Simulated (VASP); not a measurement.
# SnPd2 (Fm-3m) in VASP: single point with LDA

Aim: the single point of SnPd2 with LDA.

Program: VASP 6.6.1. These are calculated values, not measurements. Logs are shortened: lines on timing, memory, paths and dates and some standing lists are left out, and cuts for length are marked.

## (1) Starting point

Symmetry: Fm-3m, No. 225, cubic system. Conventional cell: a = 6.684 Å, b = 6.684 Å, c = 6.684 Å, α = 90.00°, β = 90.00°, γ = 90.00°. Sn (site symmetry m-3m) has 8 Pd at 2.89 Å as nearest neighbours. Around Pd (site symmetry -43m) lie 4 Sn at 2.89 Å.

The cell was built by a generator and needn't be a form met in nature.

## (2) Single point, LDA

The input, INCAR:

```
PREC = Accurate
ENCUT = 520
EDIFF = 1E-7
ISMEAR = 0
SIGMA = 0.1
LREAL = F
LASPH = T
NELM = 60
ALGO = Normal
ISIF = 2
LWAVE = F
LCHARG = F
NBANDS = 24
```

The input, KPOINTS:

```
Automatic mesh
0
Gamma
  6 6 6
```

The input, POSCAR:

```
SnPd2
1.0
    0.0000000000      3.3420500000      3.3420500000
    3.3420500000      0.0000000000      3.3420500000
    3.3420500000      3.3420500000      0.0000000000
Sn Pd
1 2
Direct
    0.0000000000      0.0000000000      0.0000000000
    0.2500000000      0.2500000000      0.2500000000
    0.7500000000      0.7500000000      0.7500000000
```

Potentials or basis: VASP PAW LDA potentials, release 64 (Sn_d, Pd).

On the command line:

```
cat potpaw_LDA.64/Sn_d/POTCAR potpaw_LDA.64/Pd/POTCAR > POTCAR
mpirun -np 1 vasp_std > vasp.out
```

OUTCAR:

```text
PREC = Accurate
   ENCUT = 520
   EDIFF = 1E-7
   ISMEAR = 0
   LREAL = F
   LASPH = T
   NELM = 60
   ISIF = 2

 ion  position               nearest neighbor table
   1  0.000  0.000  0.000-   3 2.89   3 2.89   3 2.89   2 2.89   2 2.89   2 2.89   3 2.89   2 2.89

   2  0.250  0.250  0.250-   1 2.89   1 2.89   1 2.89   1 2.89   3 3.34   3 3.34   3 3.34   3 3.34
                             3 3.34   3 3.34
   3  0.750  0.750  0.750-   1 2.89   1 2.89   1 2.89   1 2.89   2 3.34   2 3.34   2 3.34   2 3.34
                             2 3.34   2 3.34

  LATTYP: Found a face centered cubic cell.
 ALAT       =     6.6841000000

  Lattice vectors:

 A1 = (   0.0000000000,   3.3420500000,   3.3420500000)
 A2 = (   3.3420500000,   0.0000000000,   3.3420500000)
 A3 = (   3.3420500000,   3.3420500000,   0.0000000000)

Analysis of symmetry for initial positions (statically):
=====================================================================
 Subroutine PRICEL returns:
 Original cell was already a primitive cell.

 Routine SETGRP: Setting up the symmetry group for a
 face centered cubic supercell.

 Subroutine GETGRP returns: Found 48 space group operations
 (whereof 48 operations were pure point group operations)
 out of a pool of 48 trial point group operations.

The static configuration has the point symmetry O_h .

Analysis of symmetry for dynamics (positions and initial velocities):
=====================================================================
 Subroutine PRICEL returns:
 Original cell was already a primitive cell.

 Routine SETGRP: Setting up the symmetry group for a
 face centered cubic supercell.

 Subroutine GETGRP returns: Found 48 space group operations
 (whereof 48 operations were pure point group operations)
 out of a pool of 48 trial point group operations.

The dynamic configuration has the point symmetry O_h .

 Subroutine INISYM returns: Found 48 space group operations
 (whereof 48 operations are pure point group operations),
 and found     1 'primitive' translations

----------------------------------------------------------------------------------------

                                     Primitive cell

  volume of cell :      74.6567

  direct lattice vectors                    reciprocal lattice vectors
     0.000000000  3.342050000  3.342050000    -0.149608773  0.149608773  0.149608773
     3.342050000  0.000000000  3.342050000     0.149608773 -0.149608773  0.149608773
     3.342050000  3.342050000  0.000000000     0.149608773  0.149608773 -0.149608773

  length of vectors
     4.726372436  4.726372436  4.726372436     0.259129996  0.259129996  0.259129996

  position of ions in fractional coordinates (direct lattice)
     0.000000000  0.000000000  0.000000000
     0.250000000  0.250000000  0.250000000
     0.750000000  0.750000000  0.750000000

  ion indices of the primitive-cell ions
   primitive index   ion index
                 1           1
                 2           2
                 3           3

----------------------------------------------------------------------------------------

 KPOINTS: Automatic mesh

Automatic generation of k-mesh.
 Grid dimensions read from file:
 generate k-points for:    6    6    6

 Generating k-lattice:

  Cartesian coordinates                     Fractional coordinates (reciprocal lattice)
    -0.024934796  0.024934796  0.024934796     0.166666667  0.000000000  0.000000000
     0.024934796 -0.024934796  0.024934796     0.000000000  0.166666667  0.000000000
     0.024934796  0.024934796 -0.024934796     0.000000000  0.000000000  0.166666667

  Length of vectors
     0.043188333  0.043188333  0.043188333

  Shift w.r.t. Gamma in fractional coordinates (k-lattice)
     0.000000000  0.000000000  0.000000000

 Subroutine IBZKPT returns following result:
 ===========================================

 Found     16 irreducible k-points:

 Following reciprocal coordinates:
            Coordinates               Weight
  0.000000  0.000000  0.000000      1.000000
  0.166667  0.000000  0.000000      8.000000
  0.333333  0.000000  0.000000      8.000000
  0.500000  0.000000  0.000000      4.000000
  0.166667  0.166667  0.000000      6.000000
  0.333333  0.166667  0.000000     24.000000
[... 8 lines left out ...]
 -0.333333  0.333333  0.166667     24.000000
 -0.333333  0.500000  0.166667     12.000000
   k-points           NKPTS =     16   k-points in BZ     NKDIM =     16   number of bands    NBANDS=     24
   number of dos      NEDOS =    301   number of ions     NIONS =      3
   total plane-waves  NPLWV =  46656
   dimension x,y,z NGX =    36 NGY =   36 NGZ =   36
   dimension x,y,z NGXF=    72 NGYF=   72 NGZF=   72
   ions per type =               1   2
   NGX,Y,Z   is equivalent  to a cutoff of  12.66, 12.66, 12.66 a.u.
   NGXF,Y,Z  is equivalent  to a cutoff of  25.33, 25.33, 25.33 a.u.
 SYSTEM =  unknown system
   PREC   = accura    normal or accurate (medium, high low for compatibility)
   ISTART =      0    job   : 0-new  1-cont  2-samecut
   ICHARG =      2    charge: 1-file 2-atom 10-const
   ISPIN  =      1    spin polarized calculation?
   LNONCOLLINEAR =      F non collinear calculations
   LSORBIT =      F    spin-orbit coupling
   LASPH  =      T    aspherical Exc in radial PAW
   ENCUT  =  520.0 eV  38.22 Ry    6.18 a.u.   8.79  8.79  8.79*2*pi/ulx,y,z
   NELM   =     60;   NELMIN=  2; NELMDL= -5     # of ELM steps
   EDIFF  = 0.1E-06   stopping-criterion for ELM
   LREAL  =      F    real-space projection
   EDIFFG = 0.1E-05   stopping-criterion for IOM
   NSW    =      0    number of steps for IOM
   IBRION =     -1    ionic relax: 0-MD 1-quasi-New 2-CG
   NFREE  =      0    steps in history (QN), initial steepest desc. (CG)
   ISIF   =      2    stress and relaxation
   ISYM   =      2    0-nonsym 1-usesym 2-fastsym
   POTIM  = 0.5000    time-step for ionic-motion
   TEBEG  =    0.0;   TEEND  =   0.0 temperature during run
   PSTRESS=    0.0 pullay stress
   NELECT =      34.0000    total number of electrons
   NUPDOWN=      -1.0000    fix difference up-down
   EMIN   =  10.00;   EMAX   =-10.00  energy-range for DOS
   EFERMI =   0.00;   METHOD = LEGACY
   ISMEAR =     0;   SIGMA  =   0.10  broadening in eV -4-tet -1-fermi 0-gaus
   EFERMI_NEDOS =   21; number of points for ismear=-14 and -15
   IALGO  =     38    algorithm
   IMIX   =      4    mixing-type and parameters
     AMIX     =   0.40;   BMIX     =  1.00
     AMIX_MAG =   1.60;   BMIX_MAG =  1.00
  volume/ion in A,a.u.               =      24.89       167.94
  Fermi-wavevector in a.u.,A,eV,Ry     =   1.259539  2.380183 21.584797  1.586438
  Thomas-Fermi vector in A             =   2.393093
   LORBIT       =      0    0 simple, 1 ext, 2 COOP (PROOUT), +10 PAW based schemes
   GGA     = CA    functional components
   LHFCALC =     F    Hartree Fock is set to
   AEXX    =    0.0000 exact exchange contribution
   IVDW    =     0    specifies the selected vdW correction
   LEPSILON=     F    determine dielectric tensor
   LRPA    =     F    only Hartree local field effects (RPA)
 non-spin polarized calculation
 Gauss-broadening in eV      SIGMA  =   0.10
  energy-cutoff  :      520.00
  volume of cell :       74.66
 maximum number of plane-waves:      2044
   NGX = 17   NGY = 17   NGZ = 17

 number of electron      34.0000006 magnetization

 Free energy of the ion-electron system (eV)
  ---------------------------------------------------
  ext. energy  EPLUGINS =         0.00000000
  ---------------------------------------------------
  free energy    TOTEN  =       -16.91977534 eV

  energy without entropy =      -16.90919954  energy(sigma->0) =      -16.91448744

 E-fermi :   5.2090     XC(G=0): -10.5373

 val. band max:        5.1993200345   @ k =   0.5000   0.3333   0.0000
 cond. band min:       5.3076138101   @ k =   0.3333   0.1667   0.0000
 fundamental gap:      0.1082937756
 Fermi energy:         5.2090407386

 k-point     1 :       0.0000    0.0000    0.0000
  band No.  band energies     occupation
      1     -15.8537      2.00000
      2     -15.8537      2.00000
      3     -15.8537      2.00000
      4     -15.8242      2.00000
      5     -15.8242      2.00000
      6      -3.1638      2.00000
[... 16 lines left out ...]
     23       9.8732      0.00000
     24      11.7605      0.00000

 k-point     2 :       0.1667    0.0000    0.0000
  band No.  band energies     occupation
      1     -15.8542      2.00000
      2     -15.8534      2.00000
      3     -15.8534      2.00000
      4     -15.8238      2.00000
      5     -15.8238      2.00000
      6      -2.9626      2.00000
[... 16 lines left out ...]
     23      10.7826      0.00000
     24      12.8528      0.00000

 k-point     3 :       0.3333    0.0000    0.0000
  band No.  band energies     occupation
      1     -15.8553      2.00000
      2     -15.8528      2.00000
      3     -15.8528      2.00000
      4     -15.8231      2.00000
      5     -15.8231      2.00000
      6      -2.4854      2.00000
[... 16 lines left out ...]
     23      12.2767      0.00000
     24      12.9138      0.00000

 k-point     4 :       0.5000    0.0000    0.0000
  band No.  band energies     occupation
      1     -15.8558      2.00000
      2     -15.8524      2.00000
      3     -15.8524      2.00000
      4     -15.8228      2.00000
      5     -15.8228      2.00000
      6      -2.1904      2.00000
[... 16 lines left out ...]
     23      12.2084      0.00000
     24      14.6728      0.00000

 k-point     5 :       0.1667    0.1667    0.0000
  band No.  band energies     occupation
      1     -15.8550      2.00000
      2     -15.8529      2.00000
      3     -15.8529      2.00000
      4     -15.8243      2.00000
      5     -15.8231      2.00000
      6      -2.8958      2.00000
[... 235 lines left out ...]
 k-point    14 :       0.5000    0.3333    0.1667
  band No.  band energies     occupation
      1     -15.8561      2.00000
      2     -15.8528      2.00000
      3     -15.8516      2.00000
      4     -15.8239      2.00000
      5     -15.8216      2.00000
      6      -2.1521      2.00000
[... 16 lines left out ...]
     23      13.8490      0.00000
     24      14.2917      0.00000

 k-point    15 :      -0.3333    0.3333    0.1667
  band No.  band energies     occupation
      1     -15.8550      2.00000
      2     -15.8543      2.00000
      3     -15.8512      2.00000
      4     -15.8235      2.00000
      5     -15.8216      2.00000
      6      -1.9519      2.00000
[... 16 lines left out ...]
     23      12.8142      0.00000
     24      14.1966      0.00000

 k-point    16 :      -0.3333    0.5000    0.1667
  band No.  band energies     occupation
      1     -15.8570      2.00000
      2     -15.8528      2.00000
      3     -15.8506      2.00000
      4     -15.8241      2.00000
      5     -15.8208      2.00000
      6      -1.8627      2.00000
[... 16 lines left out ...]
     23      13.1352      0.00000
     24      16.2524      0.00000

------------------------ aborting loop because EDIFF is reached ----------------------------------------

  FORCE on cell =-STRESS in cart. coord.  units (eV):
  Direction    XX          YY          ZZ          XY          YZ          ZX
  --------------------------------------------------------------------------------------
  -------------------------------------------------------------------------------------
  Total       -9.1402452     -9.1402452     -9.1402452      0.0000000      0.0000000      0.0000000
  in kB     -196.1551007   -196.1551007   -196.1551007      0.0000000      0.0000000      0.0000000
  external PRESSURE =    -196.1551007 kB  Pullay stress =       0.0000000 kB

 VOLUME and BASIS-vectors are now :
 -----------------------------------------------------------------------------
  energy-cutoff  :      520.00
  volume of cell :       74.66
      direct lattice vectors                 reciprocal lattice vectors
     0.000000000  3.342050000  3.342050000    -0.149608773  0.149608773  0.149608773
     3.342050000  0.000000000  3.342050000     0.149608773 -0.149608773  0.149608773
     3.342050000  3.342050000  0.000000000     0.149608773  0.149608773 -0.149608773

 POSITION                                       TOTAL-FORCE (eV/Angst)
 -----------------------------------------------------------------------------------
      0.00000      0.00000      0.00000        -0.000000      0.000000     -0.000000
      1.67102      1.67102      1.67102         0.000000      0.000000      0.000000
      5.01307      5.01307      5.01307        -0.000000     -0.000000     -0.000000
 -----------------------------------------------------------------------------------
    total drift:                                0.000000      0.000000      0.000000

  FREE ENERGIE OF THE ION-ELECTRON SYSTEM (eV)
  ---------------------------------------------------
  free  energy   TOTEN  =       -16.9197753441 eV

  energy  without entropy=      -16.9091995422  energy(sigma->0) =      -16.91448744
```

It took 20 s on 1 thread of Intel Xeon Platinum 8488C (Sapphire Rapids), shared host; peak memory 0.18 GiB.

What came out:

```
Free energy            : -16.9198 eV
Pressure               : -19.6 GPa
Band gap on the k mesh : none (metal or under the smearing width)
```

Caveat: so large a pressure means that the cell lies far from this level's equilibrium, or that cutoff or potentials fall short.
